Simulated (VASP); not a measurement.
Here is the system:

```
CELL_PARAMETERS angstrom
      0.00000     3.00571     3.00571
      3.00571     0.00000     3.00571
      3.00571     3.00571     0.00000
ATOMIC_POSITIONS crystal
  Cd 0.00000 0.00000 0.00000
  Se 0.25000 0.25000 0.25000
```

Calculation: LDA (Ceperley-Alder, Perdew-Zunger), VASP's LDA PAW potentials (set 64) (plane waves; VASP). Settings: 480 eV cut-off, 10×10×10 Γ-centred mesh, Gaussian smearing of 0.050 eV, potentials Cd Se.

Each row applies one change to this cell, which was relaxed at other settings and keeps the small stress of the first row; at a fixed cut-off the stress holds a Pulay part, so it need not integrate to ΔE exactly. Stress is in GPa, positive when the cell is compressed; gaps are those on the k-mesh, and 0.00 means metallic.

```csv
change,ΔE (meV/atom),σxx,σyy,σzz,"largest shear component, with its sign (GPa)",gap (eV)
none,0.0,0.35,0.35,0.35,0.00,0.44
atom 2 (Se) moved by 0.020 Å along z,0.5,0.36,0.36,0.35,-0.42,0.43
atom 2 (Se) moved by -0.020 Å along z,0.5,0.36,0.36,0.35,0.42,0.43
atom 2 (Se) moved by 0.040 Å along z,2.2,0.40,0.40,0.36,-0.85,0.42
atom 2 (Se) moved by -0.040 Å along z,2.2,0.40,0.40,0.36,0.85,0.42
atom 2 (Se) moved by 0.070 Å along z,6.6,0.51,0.51,0.37,-1.48,0.41
atom 2 (Se) moved by -0.070 Å along z,6.6,0.51,0.51,0.37,1.48,0.41
atom 2 (Se) moved by 0.100 Å along z,13.5,0.68,0.68,0.39,-2.12,0.41
atom 2 (Se) moved by -0.100 Å along z,13.5,0.68,0.68,0.39,2.12,0.41
atom 2 (Se) moved by 0.140 Å along z,26.3,0.99,0.99,0.43,-2.98,0.42
atom 2 (Se) moved by -0.140 Å along z,26.3,0.99,0.99,0.43,2.98,0.42
atom 2 (Se) moved by 0.180 Å along z,43.4,1.40,1.40,0.48,-3.86,0.43
atom 2 (Se) moved by -0.180 Å along z,43.4,1.40,1.40,0.48,3.86,0.43
```

Failed runs are left out, and for metals the shear rows, which the mesh's noise covers.

The compound is CdSe in the zinc blende structure, whereas wurtzite is the usual form.
